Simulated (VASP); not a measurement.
Input:

```xyz
1
Lattice="0.0000 1.9115 1.9115 1.9115 0.0000 1.9115 1.9115 1.9115 0.0000" Properties=species:S:1:pos:R:3 pbc="T T T"
Rh     0.0000     0.0000     0.0000
```

Level of theory: PBE GGA, VASP's PBE PAW potentials (set 64) (plane waves; VASP). Numerical set-up: 480 eV cut-off, 16×16×16 Γ-centred mesh, first-order Methfessel-Paxton smearing of 0.10 eV, potentials Rh_pv.

Each relaxation starts from this cell, which is not at zero pressure: at this level it is already compressed, with a computed pressure of 1.49 GPa. Other phases were not tried.

### Question
The cell is relaxed at 1 GPa. What happens?

### Answer
The volume per atom goes from 13.97 to 14.00 Å³ (0.2 %), and the cell becomes a = b = c = 3.8255 Å, α = β = γ = 90.00°, space group Fm-3m.

### Question
The cell is relaxed at 5 GPa. What happens?

### Answer
The volume per atom goes from 13.97 to 13.79 Å³ (-1.3 %), and the cell becomes a = b = c = 3.807 Å, α = β = γ = 90.00°, space group Fm-3m.

Failed runs are left out, and for metals the shear rows, which the mesh's noise covers.

The crystal is elemental Rh in the fcc structure.
